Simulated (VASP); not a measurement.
Input:

```
AlNi3
1.0
    3.51857     0.00000     0.00000
    0.00000     3.51857     0.00000
    0.00000     0.00000     3.51857
Al Ni
1 3
Direct
  0.00000   0.00000   0.00000
  0.00000   0.50000   0.50000
  0.50000   0.00000   0.50000
  0.50000   0.50000   0.00000
```
Starting moments (μB, in the order of the record's atoms Al Ni Ni Ni): 0.0 0.2 0.2 0.2.

All values below come from PBEsol GGA, VASP's PBE PAW potentials (set 64) (plane waves; VASP). Numerical set-up: 480 eV cut-off, 8×8×8 Γ-centred mesh, first-order Methfessel-Paxton smearing of 0.10 eV, potentials Al Ni.

Energy and stress use the plane-wave basis of the starting cell.

### Question
The ions, cell shape and volume at an external pressure of 15.0 GPa are relaxed. Give the cell that the relaxation ends in.

### Answer

```
AlNi3
1.0
    3.44430     0.00000     0.00000
    0.00000     3.44430     0.00000
    0.00000     0.00000     3.44430
Al Ni
1 3
Direct
  0.00000   0.00000   0.00000
  0.00000   0.50000   0.50000
  0.50000   0.00000   0.50000
  0.50000   0.50000   0.00000
```
Space group Pm-3m (221), at a tolerance of 0.03 Å. The cell ends with 0.00 μB, on the sites 0.00 0.00 0.00 0.00 μB.

### Question
How do energy and volume change from the first to the last step?

### Answer
The energy (σ→0) changes by +32.6 meV/atom and the volume by -6.2 %, in 4 ionic steps.

The compound is Ni3Al in the L1_2 structure. This run relaxes it under an external pressure of 15 GPa. Symmetry was kept, so distortions that lower it aren't found.
